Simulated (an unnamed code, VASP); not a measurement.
# FeI2: VASP beside the unnamed code

One calculation is typed for both programs; each brings its own data sets and cutoff. How far apart do they land? The cell is taken from a series of VASP runs on this material, whose earlier steps may have relaxed, scaled or displaced it; both programs get it as it stands. Other levels of theory on this material are compared in a session of their own.

Main program and level: unnamed code; plane waves, with VASP 6.6.1 beside it; band structure at PBEsol with D3(BJ), DFT+U.

## (1) The structure

Symmetry: P-3m1, No. 164, trigonal system. Conventional cell: a = 3.975 Å, b = 3.975 Å, c = 6.438 Å, α = 90.00°, β = 90.00°, γ = 120.00°. Nearest to Fe lie 6 I at 2.81 Å. Nearest to I lie 3 Fe at 2.81 Å. Farther neighbours and most contacts between anions are not listed.

## (2) the unnamed code: band structure, PBEsol with D3(BJ), DFT+U

The unnamed code runs on its default PAW (the set named soft_2) files.

With cell and atoms fixed, the geometry can't cause a difference; cores, projectors, grids and the points listed under the comparison can.

input.yaml

```yaml
crystal:
  lattice:
    - [3.974942574, 0.0, 0.0]
    - [-1.9874712871, 3.4424012477, 0.0]
    - [0.0, 0.0, 6.4381537754]
  atoms:
    - { symbol: Fe, position: [0.0, 0.0, 0.0], spin: 3.623 }
    - { symbol: I, position: [0.3333333333, 0.6666666667, 0.2520740222], spin: 0.094 }
    - { symbol: I, position: [0.6666666667, 0.3333333333, 0.7479259778], spin: 0.094 }
hamiltonian:
  xc: pbesol
  pseudopotentials: { kind: paw }
  dispersion: d3bj
  hubbard: { sites: [{ species: Fe, l: d, u_eff: 4.0 }] }
magnetization:
  spin_polarized: true
kpoints:
  mp_grid: { grid: [6, 6, 3] }
  band_path:
    path:
      - [0.0, 0.0, 0.0]
      - [0.13333, 0.0, 0.0]
      - [0.3, 0.0, 0.0]
      - [0.46667, 0.0, 0.0]
      - [0.46667, 0.06667, 0.0]
      - [0.41111, 0.17778, 0.0]
      - [0.35556, 0.28889, 0.0]
      - [0.28889, 0.28889, 0.0]
      - [0.17778, 0.17778, 0.0]
      - [0.06667, 0.06667, 0.0]
      - [0.0, 0.0, 0.03333]
      - [0.0, 0.0, 0.2]
      - [0.0, 0.0, 0.36667]
      - [0.0, 0.0, 0.5]
      - [0.16667, 0.0, 0.5]
      - [0.3, 0.0, 0.5]
      - [0.46667, 0.0, 0.5]
      - [0.46667, 0.06667, 0.5]
      - [0.41111, 0.17778, 0.5]
      - [0.35556, 0.28889, 0.5]
      - [0.28889, 0.28889, 0.5]
      - [0.17778, 0.17778, 0.5]
      - [0.06667, 0.06667, 0.5]
      - [0.5, 0.0, 0.46667]
      - [0.5, 0.0, 0.3]
      - [0.5, 0.0, 0.13333]
      - [0.33333, 0.33333, 0.0]
      - [0.33333, 0.33333, 0.16667]
      - [0.33333, 0.33333, 0.33333]
      - [0.33333, 0.33333, 0.5]
    npoints: 1
scf:
  occupations: { method: gaussian, width: 0.05 }
  n_extra_bands: 10
output:
  forces: true
  stress: true
  eigenvalues: true
  write_density: true
  write_potential: true
  elf: true
  volumetric_format: npy
```

On the command line:

```console
$ dft run input.yaml --threads 2 --pin off --max-ram 4608MiB --backend cpu --events-out ev --progress --plain --runs-dir out
```

Numbers of over 12 decimals in the logs are rounded to 6 here.

Output:

```text
Fe: projections on atomic orbitals take those of the free atom [Ne] 3s2 3p6 3d6 4s2, of charge +0.00 (hamiltonian.pseudopotentials.projection_atoms); the dataset's partial waves leave at most 1.1e-6 of an orbital's norm unspanned inside its sphere
I: projections on atomic orbitals take those of the free atom [Kr] 4d10 5s2 5p5, of charge +0.00 (hamiltonian.pseudopotentials.projection_atoms); the dataset's partial waves leave at most 9.4e-6 of an orbital's norm unspanned inside its sphere
scf.n_extra_bands = 10 over 25 filled bands (N_el = 50.0): the run solves 35 bands
Engine: dft, x86_64-unknown-linux-gnu
Pseudopotentials: kind: paw
Pseudopotential: Fe, paw, valence charge 16, recommended cutoff 420 eV (normal), Fe.paw
Pseudopotential: I, paw, valence charge 17, recommended cutoff 420 eV (normal), I.paw
Functional definition: PBEsol
  exchange = pbesol_x
  correlation = pbesol_c
Crystal: 3 atoms, lattice volume = 88.095 Å³
Basis set: ecut = 420 eV, 1761 PW (Γ), exchange–correlation on 54×54×90 points (8 copies of the dense FFT grid, shifted against one another)
Bands: 35, of which v1, the nominal top of the filled ones, is band 25 counted from 1 (24 counted from 0)
Symmetry: 12 space group operations
Space group: P-3m1 (ITA 164), of the structure as read, at distance tolerance 4.4e-5 Å
Magnetic group: BNS 164.85 (UNI 1315), of the structure as read, at distance tolerance 4.4e-5 Å
k-points: 17 of 108
Non-local potential: Fe, projectors of the file, l = 0: 3, l = 1: 2, l = 2: 3, l = 3: 1
Non-local potential: I, projectors of the file, l = 0: 2, l = 1: 2, l = 2: 2, l = 3: 2
PAW form: soft (Blöchl's): semilocal exchange-correlation on the pseudo side does not see the compensation charge
PAW frozen core: Fe, regenerated for the run's functional, and the local potential with it (the file was generated under x = pbe(κ = 0.804, μ = 0.219515), c = pbe(β = 0.066725))
PAW frozen core: I, regenerated for the run's functional, and the local potential with it (the file was generated under x = pbe(κ = 0.804, μ = 0.219515), c = pbe(β = 0.066725))
PAW one-centre angular grid: Fe, 590 points (default); XC on 64 Gauss nodes
PAW one-centre angular grid: I, 590 points (default); XC on 64 Gauss nodes
Initial density: superposition of atomic densities (chi_scale 0.1, normalization cell, long waves kept (reshape's long-wave potential 0.09 eV rms))
Starting moments: Σ|m| = 3.811 μB on 3 of 3 sites
Initial wavefunctions: pseudopotential atomic-orbital guess
Functional: x = pbesol(κ = 0.804, μ = 0.123457), c = pbesol(β = 0.046)
SCF iter   1: F=—  HF=-19317.162971 eV  |F-HF|=—  |Δ(HF+E_count)|=         —  Δρ=2.35e-1 (↑4.22e-2 ↓2.35e-1)  dr2=9.36e1  dr2_m=8.74e0  M=0.979 μB ∫|m|=1.092 μB  β_m=0.30  ethr=3.10e-3  ⟨swp⟩=7.9  Hψ=5736  notcnv=0  defer=16
preconditioner: auto → Resta (q_TF=auto, 2.483 Å⁻¹)  ε∞=3.7  [insulator: Δε(μ)=0.060 eV  Ē_g=11.338 eV  σ=0.050 eV  W_gap=0.54  n_scr=22 (ndim 8)  ℏωp=18.6 eV  f_vac=0.037  D(μ)=2.11/eV (n_scr^D=22)  ε∞_Penn≈3.7]
spin=Collinear: Resta preconditioning applied to the charge; magnetization (m = ρ↑ − ρ↓) channel mixes plain (no charge-response kernel on spin).
SCF iter   2: F=—  HF=-19317.453393 eV  |F-HF|=—  |Δ(HF+E_count)|=   2.90e-1  Δρ=1.35e-1 (↑7.35e-2 ↓1.35e-1)  dr2=3.13e1  dr2_m=1.16e0  M=4.263 μB ∫|m|=4.296 μB  β_m=0.30  ethr=3.10e-3  ⟨swp⟩=4.6  Hψ=3189  notcnv=0  defer=97
preconditioner: auto → Kerker (q_TF=auto, 2.483 Å⁻¹)  [metal: Δε(μ)=0.030 eV  Ē_g=10.656 eV  σ=0.050 eV  W_gap=0.31  n_scr=22 (ndim 8)  ℏωp=18.6 eV  f_vac=0.031  D(μ)=1.11/eV (n_scr^D=2)]
spin=Collinear: Kerker preconditioning applied to the charge; magnetization (m = ρ↑ − ρ↓) channel mixes plain (no charge-response kernel on spin).
SCF iter   3: F=—  HF=-19312.892633 eV  |F-HF|=—  |Δ(HF+E_count)|=    4.56e0  Δρ=6.44e-2 (↑1.53e-2 ↓6.44e-2)  dr2=3.61e0  dr2_m=6.97e-1  M=4.000 μB ∫|m|=4.027 μB  β_m=1.00  ethr=3.10e-3  ⟨swp⟩=3.7  Hψ=2728  notcnv=0  defer=145
SCF iter   4: F=—  HF=-19312.224877 eV  |F-HF|=—  |Δ(HF+E_count)|=   6.68e-1  Δρ=1.08e-2 (↑6.03e-3 ↓1.08e-2)  dr2=2.17e-1  dr2_m=2.15e-2  M=4.000 μB ∫|m|=4.018 μB  β_m=0.30  ethr=3.10e-3  ⟨swp⟩=3.1  Hψ=2669  notcnv=0  defer=149
SCF iter   5: F=—  HF=-19312.390278 eV  |F-HF|=—  |Δ(HF+E_count)|=   1.65e-1  Δρ=1.11e-2 (↑8.20e-3 ↓1.11e-2)  dr2=2.23e-1  dr2_m=2.43e-2  M=4.000 μB ∫|m|=4.019 μB  β_m=0.30  ethr=4.34e-4  ⟨swp⟩=2.4  Hψ=2079  notcnv=0  defer=117
Mixer restart at iter 5: flushing history
spin-set hold released at iteration 5 (site moments contracting): the magnetisation degrees of freedom join the quasi-Newton model from the next iteration; the mixer history was flushed
SCF iter   6: F=—  HF=-19312.495564 eV  |F-HF|=—  |Δ(HF+E_count)|=   1.05e-1  Δρ=1.89e-2 (↑3.26e-3 ↓1.89e-2)  dr2=8.37e-2  dr2_m=8.55e-2  M=4.000 μB ∫|m|=4.027 μB  β_m=0.65  ethr=4.34e-4  ⟨swp⟩=2.3  Hψ=1548  notcnv=0  defer=117
SCF iter   7: F=—  HF=-19312.996720 eV  |F-HF|=—  |Δ(HF+E_count)|=   5.01e-1  Δρ=2.05e-2 (↑1.34e-3 ↓2.05e-2)  dr2=8.88e-2  dr2_m=8.93e-2  M=4.000 μB ∫|m|=4.023 μB  β_m=0.22  ethr=1.67e-4  ⟨swp⟩=2.2  Hψ=2401  notcnv=0  defer=131
[...]
SCF 2 converged in 7 iterations: F = -19313.494919 eV  dr2 = 6.95e-9
  greatest PAW one-centre occupation: 1.004 electrons in one spin orbital (limit 2), on the Fe atom at site 0 (counted from 0), in its partial waves of l = 1
iter 1 solved again at ethr=1.39e-11 eV; its pass at ethr=3.10e-3 eV (dr2=6.97e-9 eV) is discarded
SCF iter   1: F=—  HF=-19313.494919 eV  |F-HF|=—  |Δ(HF+E_count)|=         —  Δρ=2.36e-6 (↑2.36e-6 ↓1.83e-6)  dr2=6.96e-9  dr2_m=8.14e-10  M=4.000 μB ∫|m|=4.006 μB  β_m=0.30  ethr=1.39e-11  ⟨swp⟩=3.0  Hψ=9858  notcnv=0
preconditioner: auto → Resta (q_TF=auto, 2.483 Å⁻¹)  ε∞=3.8  [insulator: Δε(μ)=1.640 eV  Ē_g=11.167 eV  σ=0.050 eV  W_gap=1.00  n_scr=22 (ndim 8)  ℏωp=18.6 eV  f_vac=0.050  D(μ)=0.00/eV (n_scr^D=0)  ε∞_Penn≈3.8]
spin=Collinear: Resta preconditioning applied to the charge; magnetization (m = ρ↑ − ρ↓) channel mixes plain (no charge-response kernel on spin).
SCF iter   2: F=-19313.494919 eV  HF=-19313.494919 eV  |F-HF|=1.98e-9  |Δ(HF+E_count)|=   1.61e-9  Δρ=1.39e-6 (↑1.39e-6 ↓1.35e-6)  dr2=3.51e-9  dr2_m=4.43e-10  M=4.000 μB ∫|m|=4.006 μB  ethr=1.39e-11  ⟨swp⟩=9.6  Hψ=12535  notcnv=0
WARN: dispersion: an atom stands within reach of a switch of its C6 between two reference coordination numbers of its element: through that C6 alone, e_disp changes by 0.025 eV or more while the distances to its neighbours run over a stretch of 0.05 Å that contains this geometry (sites counted from 0 in the run's list of atoms or, in a supercell that it derives, in that cell's: here a list of 3) — site 0 (Fe): coordination number 5.317 (about 5.09 to 5.54 with every neighbour 0.05 Å farther or nearer), switch near 5.393 between the references 1.648 (weight 0.99) and 9.138 (weight 0.01), e_disp changing by some 0.14 eV. [rest of the remark cut]
SCF 3 converged in 2 iterations: F = -19313.494919 eV  dr2 = 3.51e-9
Symmetry: 2 space group operations
k-points: 56 of 108
iter 1 solved again at ethr=7.01e-12 eV; its pass at ethr=2.00e-6 eV (dr2=3.51e-9 eV) is discarded
SCF iter   1: F=—  HF=-19313.494919 eV  |F-HF|=—  |Δ(HF+E_count)|=         —  Δρ=1.39e-6 (↑1.39e-6 ↓1.35e-6)  dr2=3.51e-9  dr2_m=4.43e-10  M=4.000 μB ∫|m|=4.006 μB  ethr=7.01e-12  ⟨swp⟩=1.0  Hψ=19324  notcnv=0
spin=Collinear: Resta preconditioning applied to the charge; magnetization (m = ρ↑ − ρ↓) channel mixes plain (no charge-response kernel on spin).
SCF iter   2: F=—  HF=-19313.494921 eV  |F-HF|=—  |Δ(HF+E_count)|=   1.24e-6  Δρ=5.03e-5 (↑3.88e-5 ↓5.03e-5)  dr2=5.01e-6  dr2_m=9.47e-8  M=4.000 μB ∫|m|=4.006 μB  ethr=2.00e-6  ⟨swp⟩=1.0  Hψ=11872  notcnv=0
SCF iter   3: F=—  HF=-19313.494920 eV  |F-HF|=—  |Δ(HF+E_count)|=   1.06e-6  Δρ=1.21e-5 (↑1.21e-5 ↓1.02e-5)  dr2=4.10e-7  dr2_m=4.61e-9  M=4.000 μB ∫|m|=4.006 μB  ethr=1.33e-8  ⟨swp⟩=1.0  Hψ=8737  notcnv=0
SCF iter   4: F=-19313.494920 eV  HF=-19313.494920 eV  |F-HF|=2.48e-9  |Δ(HF+E_count)|=   8.60e-8  Δρ=7.40e-7 (↑7.40e-7 ↓7.04e-7)  dr2=2.98e-9  dr2_m=1.41e-10  M=4.000 μB ∫|m|=4.006 μB  ethr=2.00e-10  ⟨swp⟩=2.0  Hψ=9130  notcnv=0
an SCF along what the orbitals of the run's state read of its open shells (or to have them read: on a GPU, or by another smearing), with 10 of the crystal's symmetry operations given up (56 k-points in place of 17), reached no lower state that the run goes on to. This is no proof of a minimum
NSCF: frozen V_eff on 30 k-points
SCF converged after 2 iterations
Stability not told: the SCF's own minimisation came to no verdict on its close; the lowest value that the minimisation read is 3.2e-2 (residual 6.5e-4): no lower mode is shown, and none is ruled out
Magnetization: 4.0000 μB (27.0000 up, 23.0000 down)
Absolute magnetization: 4.0062 μB (∫|ρ↑−ρ↓|, with the PAW one-centre terms)
Spin contamination: 0.0101 ħ² per cell (⟨S²⟩ above its minimum at these occupations)
Per-site moments (μB) at R_I (Å): [(3.583517, 1.159448), (0.095478, 1.159448), (0.095478, 1.159448)]
Free energy (F): -19313.494919 eV
Harris-Foulkes:  -19313.494919 eV  (|F-HF|=1.98e-9)
Internal energy: -19313.494919 eV  (E = F + TS)
E sigma→0 (E₀):  -19313.494919 eV
Fermi energy:    8.861737 eV
--- Per-component energies (eV) ---
  E_band       = -1084.972387
  E_kinetic    = 719.121965
  E_local      = -7048.530333  (includes V_loc(G=0)·N_el)
  E_nonlocal   = 55.104962
  E_hartree    = 3371.643966
  E_xc         = -367.363515
  E_vxc        = -402.850810  (∫ρ·V_xc dr)
  E_hubbard    = 0.731481  (on-site DFT+U / exact-exchange correction)
  E_vhub       = -11.271814  (the Hubbard potential's part of the band-sum identity)
  E_paw        = -10813.895719  (= ΣΔE_a)
  E_vpaw       = -1139.834363  (= ΣTr[D̂ρ^β])
  E_aug_tail   = 0.000800  (compensation charges beyond the density's cutoff)
  E_ewald      = -5230.277603
  E_disp       = -1.034410  (pairwise vdW)
  E_core_change = 1.003486  (= ΣΔE_core)
  E_smearing   = -0.000000  (= −TS)
  E_closure    = 0.000000  (closes the sum)
  Σ components = -19313.494919   (vs F -19313.494919, Δ=0.00e0)
--- Forces (eV/Å), atoms counted from 1 ---
  atom   1  Fe    -0.00000000    -0.00000000     0.00000000
  atom   2  I     -0.01341927    -0.00774762     0.02413208
  atom   3  I      0.01341927     0.00774762    -0.02413208
  max |Σ_I F_I| component: 3.47e-18 eV/Å
--- Stress (GPa, compression-positive) ---
        0.469783       0.117508      -0.130900
        0.117508       0.334097      -0.075575
       -0.130929      -0.075592       0.302615
  P = ⅓ Tr σ = 0.3688 GPa (3.688 kbar)
--- Band table (eV; the first three rows and the last of 68) ---
  k-point 0 ↑: bands = [... 21 lower, 4.3273, 7.5275, 7.5597, 7.7232, 7.8142, 7.8477, 11.4636, 12.3199, ... 6 higher]
  k-point 1 ↑: bands = [... 21 lower, 4.6210, 6.2766, 7.3667, 7.4003, 8.0071, 8.0413, 12.4414, 12.6251, ... 6 higher]
  k-point 2 ↑: bands = [... 21 lower, 4.3231, 6.0571, 6.8577, 6.9655, 7.8032, 7.9974, 12.4361, 13.0512, ... 6 higher]
  k-point 33 ↓: bands = [... 21 lower, 6.4195, 6.6659, 9.7730, 10.2052, 10.5548, 11.0985, 11.5363, 13.0463, ... 6 higher]
Occupation matrices written to <dir>
```

Elapsed: 45 s, on 2 threads of Intel Xeon 6975P-C (Granite Rapids), shared host; peak memory 1.1 GiB; 86 s of CPU time.

The column dr2 measures how far the density is from self-consistency, as an energy; F and HF (Harris–Foulkes) agree once it is small.

(Part 1 of 2 ends here.)

[Lines on the potential files, build, host, timing and source positions are cut from VASP's logs without a mark.]

[Logs are printed without paths, hosts, clocks, repeated set-up lines and the standing remarks that a program may print on its own settings, such as how far it seeks lower states.]

[Hosts, paths, dates, database ids (printed as entryN), source tags and the programs' standing remarks are cut or masked in the printed files.]
